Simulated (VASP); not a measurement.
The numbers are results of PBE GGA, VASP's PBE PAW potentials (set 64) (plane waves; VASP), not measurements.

A VASP calculation is set up with these files.

File KPOINTS:
```
Automatic mesh
0
Gamma
5 9 1
0 0 0
```

File POSCAR:
```
Cd(100) slab
1
    5.9145480173     0.0000000000     0.0000000000
   -0.0000000000     3.0048406271     0.0000000000
    0.0000000000     0.0000000000    25.5341101716
Cd
8
Direct
  0.2500000000   0.5000000000   0.3405117006
  0.7500000000   0.0000000000   0.3446265188
  0.2500000000   0.0000000000   0.4463569000
  0.7500000000   0.5000000000   0.4499711916
  0.2500000000   0.5000000000   0.5500288084
  0.7500000000   0.0000000000   0.5536431000
  0.2500000000   0.0000000000   0.6553734812
  0.7500000000   0.5000000000   0.6594882994
```

### INCAR
```
SYSTEM = Cd(100) slab
PREC = Normal; ENCUT = 400; LREAL = .FALSE.
LASPH = .TRUE.
EDIFF = 1E-5; NELM = 100; NELMIN = 4
ALGO = Normal; LMAXMIX = 4
ISMEAR = 1; SIGMA = 0.1
GGA = PE
IBRION = 2; NSW = 120; ISIF = 2
EDIFFG = -0.03
LWAVE = .TRUE.; LCHARG = .FALSE.
DIPOL = 0.5 0.5 0.5
LDIPOL = .TRUE.; IDIPOL = 3
```

POTCAR, in this order: Cd (PBE.64 set). Program: vasp_std.

Output

### OSZICAR
```
       N       E                     dE             d eps       ncg     rms          rms(c)
DAV:   1     0.606260822617E+03    0.60626E+03   -0.39657E+04  1862   0.118E+03
DAV:   2     0.202834407516E+02   -0.58598E+03   -0.57029E+03  1873   0.346E+02
DAV:   3    -0.524207244517E+01   -0.25526E+02   -0.25304E+02  1907   0.782E+01
DAV:   4    -0.543154687744E+01   -0.18947E+00   -0.18930E+00  1857   0.654E+00
DAV:   5    -0.543416040663E+01   -0.26135E-02   -0.26130E-02  2001   0.563E-01    0.653E+00
DAV:   6    -0.516022862768E+01    0.27393E+00   -0.92860E-01  1851   0.629E+00    0.541E+00
DAV:   7    -0.515176684046E+01    0.84618E-02   -0.11275E-01  1808   0.170E+00    0.274E+00
DAV:   8    -0.515570870504E+01   -0.39419E-02   -0.14548E-02  1769   0.894E-01    0.140E-01
DAV:   9    -0.515605100490E+01   -0.34230E-03   -0.63965E-04  1892   0.225E-01    0.874E-02
DAV:  10    -0.515633085616E+01   -0.27985E-03   -0.28603E-04  1789   0.964E-02    0.278E-02
DAV:  11    -0.515635504309E+01   -0.24187E-04   -0.35229E-05  1255   0.412E-02    0.751E-03
DAV:  12    -0.515635695549E+01   -0.19124E-05   -0.20876E-06  1047   0.716E-03
   1 F= -.51563570E+01 E0= -.51564918E+01  d E =-.515636E+01
       N       E                     dE             d eps       ncg     rms          rms(c)
DAV:   1    -0.515656982030E+01   -0.21478E-03   -0.13630E-01  1773   0.158E+00    0.277E-02
DAV:   2    -0.515663112281E+01   -0.61303E-04   -0.65587E-04  1959   0.117E-01    0.112E-02
DAV:   3    -0.515663117637E+01   -0.53557E-07   -0.70216E-06   973   0.133E-02    0.808E-03
DAV:   4    -0.515663186210E+01   -0.68573E-06   -0.26954E-06  1024   0.817E-03
   2 F= -.51566319E+01 E0= -.51567692E+01  d E =-.274907E-03
       N       E                     dE             d eps       ncg     rms          rms(c)
DAV:   1    -0.515675523367E+01   -0.12406E-03   -0.12270E+00  1710   0.475E+00    0.834E-02
DAV:   2    -0.515729838115E+01   -0.54315E-03   -0.59154E-03  1946   0.353E-01    0.343E-02
DAV:   3    -0.515729471353E+01    0.36676E-05   -0.71919E-05  1860   0.401E-02    0.255E-02
DAV:   4    -0.515729038973E+01    0.43238E-05   -0.10301E-05  1007   0.167E-02
   3 F= -.51572904E+01 E0= -.51574366E+01  d E =-.933434E-03
       N       E                     dE             d eps       ncg     rms          rms(c)
DAV:   1    -0.515583043146E+01    0.14643E-02   -0.49084E+00  1710   0.950E+00    0.169E-01
DAV:   2    -0.515800475394E+01   -0.21743E-02   -0.23666E-02  1946   0.710E-01    0.693E-02
DAV:   3    -0.515798650692E+01    0.18247E-04   -0.28514E-04  1931   0.806E-02    0.511E-02
DAV:   4    -0.515796882347E+01    0.17683E-04   -0.40515E-05  1513   0.327E-02    0.195E-02
DAV:   5    -0.515796773109E+01    0.10924E-05   -0.16906E-05   977   0.228E-02
   4 F= -.51579677E+01 E0= -.51581227E+01  d E =-.161078E-02
       N       E                     dE             d eps       ncg     rms          rms(c)
DAV:   1    -0.514797886949E+01    0.99900E-02   -0.19651E+01  1710   0.190E+01    0.348E-01
DAV:   2    -0.515680332709E+01   -0.88245E-02   -0.95922E-02  1953   0.146E+00    0.143E-01
DAV:   3    -0.515672458150E+01    0.78746E-04   -0.11441E-03  1931   0.166E-01    0.103E-01
DAV:   4    -0.515665683648E+01    0.67745E-04   -0.12174E-04  1884   0.566E-02    0.488E-02
DAV:   5    -0.515664632574E+01    0.10511E-04   -0.89398E-05  1823   0.413E-02    0.109E-02
DAV:   6    -0.515664770953E+01   -0.13838E-05   -0.24196E-06   928   0.908E-03
   5 F= -.51566477E+01 E0= -.51567889E+01  d E =-.290754E-03
       N       E                     dE             d eps       ncg     rms          rms(c)
DAV:   1    -0.515284863391E+01    0.37977E-02   -0.11640E+01  1710   0.146E+01    0.259E-01
DAV:   2    -0.515808658444E+01   -0.52380E-02   -0.56713E-02  1938   0.111E+00    0.109E-01
DAV:   3    -0.515803256712E+01    0.54017E-04   -0.67350E-04  1869   0.126E-01    0.791E-02
DAV:   4    -0.515799050015E+01    0.42067E-04   -0.82802E-05  1913   0.458E-02    0.361E-02
DAV:   5    -0.515798564531E+01    0.48548E-05   -0.51144E-05  1688   0.321E-02
   6 F= -.51579856E+01 E0= -.51581413E+01  d E =-.162869E-02
       N       E                     dE             d eps       ncg     rms          rms(c)
DAV:   1    -0.515792535580E+01    0.65144E-04   -0.17376E-01  1710   0.179E+00    0.381E-02
DAV:   2    -0.515800085021E+01   -0.75494E-04   -0.86657E-04  1922   0.134E-01    0.107E-02
DAV:   3    -0.515800119645E+01   -0.34624E-06   -0.93847E-06  1015   0.156E-02    0.733E-03
DAV:   4    -0.515800129717E+01   -0.10072E-06   -0.26041E-06   925   0.878E-03
   7 F= -.51580013E+01 E0= -.51581567E+01  d E =-.164434E-02
       N       E                     dE             d eps       ncg     rms          rms(c)
DAV:   1    -0.515813425280E+01   -0.13306E-03   -0.63856E-01  1710   0.342E+00    0.565E-02
DAV:   2    -0.515840900742E+01   -0.27475E-03   -0.29589E-03  1936   0.249E-01    0.240E-02
DAV:   3    -0.515840582654E+01    0.31809E-05   -0.33224E-05  1591   0.278E-02    0.176E-02
DAV:   4    -0.515840277179E+01    0.30548E-05   -0.65939E-06   945   0.132E-02
   8 F= -.51584028E+01 E0= -.51585275E+01  d E =-.401475E-03
       N       E                     dE             d eps       ncg     rms          rms(c)
DAV:   1    -0.515676458958E+01    0.16412E-02   -0.57526E+00  1710   0.103E+01    0.170E-01
DAV:   2    -0.515925299940E+01   -0.24884E-02   -0.26727E-02  1922   0.755E-01    0.751E-02
DAV:   3    -0.515922342779E+01    0.29572E-04   -0.30556E-04  1864   0.832E-02    0.547E-02
DAV:   4    -0.515919694608E+01    0.26482E-04   -0.46486E-05  1657   0.347E-02    0.239E-02
DAV:   5    -0.515919331062E+01    0.36355E-05   -0.22942E-05  1097   0.224E-02
   9 F= -.51591933E+01 E0= -.51592144E+01  d E =-.119201E-02
       N       E                     dE             d eps       ncg     rms          rms(c)
DAV:   1    -0.514916283232E+01    0.10034E-01   -0.23043E+01  1710   0.206E+01    0.352E-01
DAV:   2    -0.515928020383E+01   -0.10117E-01   -0.10859E-01  1914   0.156E+00    0.159E-01
DAV:   3    -0.515917222226E+01    0.10798E-03   -0.12175E-03  1896   0.170E-01    0.112E-01
DAV:   4    -0.515907618658E+01    0.96036E-04   -0.14197E-04  1858   0.600E-02    0.579E-02
DAV:   5    -0.515905542918E+01    0.20757E-04   -0.12089E-04  1767   0.449E-02    0.112E-02
DAV:   6    -0.515905654125E+01   -0.11121E-05   -0.22150E-06   943   0.787E-03
  10 F= -.51590565E+01 E0= -.51588506E+01  d E =-.105524E-02
       N       E                     dE             d eps       ncg     rms          rms(c)
DAV:   1    -0.515785442053E+01    0.12010E-02   -0.35355E+00  1710   0.806E+00    0.134E-01
DAV:   2    -0.515939665958E+01   -0.15422E-02   -0.16528E-02  1922   0.590E-01    0.569E-02
DAV:   3    -0.515937874080E+01    0.17919E-04   -0.18964E-04  1933   0.666E-02    0.419E-02
DAV:   4    -0.515936437721E+01    0.14364E-04   -0.23907E-05  1177   0.249E-02    0.208E-02
DAV:   5    -0.515936215939E+01    0.22178E-05   -0.19221E-05  1003   0.214E-02
  11 F= -.51593622E+01 E0= -.51592468E+01  d E =-.136086E-02
       N       E                     dE             d eps       ncg     rms          rms(c)
DAV:   1    -0.515847536991E+01    0.88901E-03   -0.21247E+00  1710   0.624E+00    0.107E-01
DAV:   2    -0.515939731444E+01   -0.92194E-03   -0.99577E-03  1920   0.457E-01    0.422E-02
DAV:   3    -0.515938867519E+01    0.86392E-05   -0.11526E-04  1872   0.516E-02    0.308E-02
DAV:   4    -0.515938119631E+01    0.74789E-05   -0.14666E-05  1102   0.200E-02
  12 F= -.51593812E+01 E0= -.51593335E+01  d E =-.137990E-02
```

### OUTCAR
```
------------------------ aborting loop because EDIFF is reached ----------------------------------------
  FORCE on cell =-STRESS in cart. coord.  units (eV):
  Direction    XX          YY          ZZ          XY          YZ          ZX
  --------------------------------------------------------------------------------------
  Total       -3.6164509     -4.7349883     -1.0667002      0.0000000      0.0000000      0.0000000
  in kB      -12.7681926    -16.7172854     -3.7660774      0.0000000      0.0000000      0.0000000
  external PRESSURE =     -11.0838518 kB  Pullay stress =       0.0000000 kB
  volume of cell :      453.80
      direct lattice vectors                 reciprocal lattice vectors
     5.914548017  0.000000000  0.000000000     0.169074627  0.000000000  0.000000000
     0.000000000  3.004840627  0.000000000     0.000000000  0.332796352  0.000000000
     0.000000000  0.000000000 25.534110172     0.000000000  0.000000000  0.039163299
 POSITION                                       TOTAL-FORCE (eV/Angst)
 -----------------------------------------------------------------------------------
      1.47864      1.50242      8.71865         0.000000      0.000000     -0.003520
      4.43591      0.00000      8.75133        -0.000000      0.000000      0.015924
      1.47864      0.00000     11.40614         0.000000      0.000000      0.016320
      4.43591      1.50242     11.46911         0.000000      0.000000     -0.026792
      1.47864      1.50242     14.06500        -0.000000     -0.000000      0.026792
      4.43591      0.00000     14.12797         0.000000      0.000000     -0.016320
      1.47864      0.00000     16.78278         0.000000      0.000000     -0.015924
      4.43591      1.50242     16.81546         0.000000      0.000000      0.003520
 -----------------------------------------------------------------------------------
    total drift:                                0.000000      0.000000     -0.000000
  FREE ENERGIE OF THE ION-ELECTRON SYSTEM (eV)
  ---------------------------------------------------
  free  energy   TOTEN  =        -5.1593811963 eV

  energy  without entropy=       -5.1592381025  energy(sigma->0) =       -5.15933350

 reached required accuracy - stopping structural energy minimisation
```
(Selected blocks of OUTCAR.)

File CONTCAR:
```
Cd(100) slab
   1.00000000000000
     5.9145480172999996    0.0000000000000000    0.0000000000000000
     0.0000000000000000    3.0048406271000001    0.0000000000000000
     0.0000000000000000    0.0000000000000000   25.5341101715999983
  Cd
     8
Direct
     0.2500000000000000    0.5000000000000000    0.3414512677222717
     0.7500000000000000    0.0000000000000000    0.3427309096810988
     0.2500000000000000    0.0000000000000000    0.4467020305654493
     0.7500000000000000    0.5000000000000000    0.4491681144689126
     0.2500000000000000    0.5000000000000000    0.5508318855310876
     0.7500000000000000    0.0000000000000000    0.5532979694345506
     0.2500000000000000    0.0000000000000000    0.6572690903189012
     0.7500000000000000    0.5000000000000000    0.6585487322777281
```

The cell is a thin slab with vacuum, built from Cd (hcp): (100) face.
